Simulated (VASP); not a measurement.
OSZICAR of a VASP run on ZnSnP$_{2}$ (space group I-42d):

File OSZICAR:
```
       N       E                     dE             d eps       ncg     rms          rms(c)
DAV:   1     0.533230608463E+03    0.53323E+03   -0.24902E+04  1118   0.147E+03
DAV:   2     0.399505818107E+02   -0.49328E+03   -0.48348E+03  1150   0.404E+02
DAV:   3    -0.309867855502E+02   -0.70937E+02   -0.69587E+02  1257   0.152E+02
DAV:   4    -0.343622944973E+02   -0.33755E+01   -0.33599E+01  1353   0.349E+01
DAV:   5    -0.344384439693E+02   -0.76149E-01   -0.76080E-01  1436   0.539E+00    0.101E+01
DAV:   6    -0.330586871322E+02    0.13798E+01   -0.36046E+00  1579   0.299E+01    0.688E+00
DAV:   7    -0.330507841330E+02    0.79030E-02   -0.24474E+00  1321   0.694E+00    0.298E+00
DAV:   8    -0.330385512566E+02    0.12233E-01   -0.97861E-02  1285   0.194E+00    0.135E+00
DAV:   9    -0.330402735086E+02   -0.17223E-02   -0.26130E-02  1484   0.986E-01    0.224E-01
DAV:  10    -0.330403203628E+02   -0.46854E-04   -0.18359E-03  1352   0.421E-01    0.116E-01
DAV:  11    -0.330407207181E+02   -0.40036E-03   -0.77330E-04  1254   0.216E-01    0.431E-02
DAV:  12    -0.330407907867E+02   -0.70069E-04   -0.22006E-04  1227   0.163E-01    0.129E-02
DAV:  13    -0.330408002718E+02   -0.94850E-05   -0.33873E-05  1225   0.418E-02    0.789E-03
DAV:  14    -0.330408025568E+02   -0.22850E-05   -0.63378E-06  1102   0.109E-02    0.288E-03
DAV:  15    -0.330408021703E+02    0.38648E-06   -0.13576E-06   792   0.880E-03
   1 F= -.33040802E+02 E0= -.33040802E+02  d E =-.188108E-23
```

Q: Which electronic solver shows in the log?

A: It is blocked Davidson (ALGO = Normal, or the opening steps of other solvers). The INCAR had ALGO = Normal.

Q: Can the final energy be trusted as converged?

A: The electronic loop converged: it stopped at step 15, with the last energy change below EDIFF = 1E-6 and well short of NELM = 100. That doesn't show convergence in cutoff (300 eV here) or k-mesh (4×4×4), which needs further runs (PBE GGA, plane waves, VASP's PBE PAW potentials (set 64)).

The structure comes from a computed database's ZnSnP2 entry; how it stands against other phases isn't given here. The cell was not relaxed at this level.
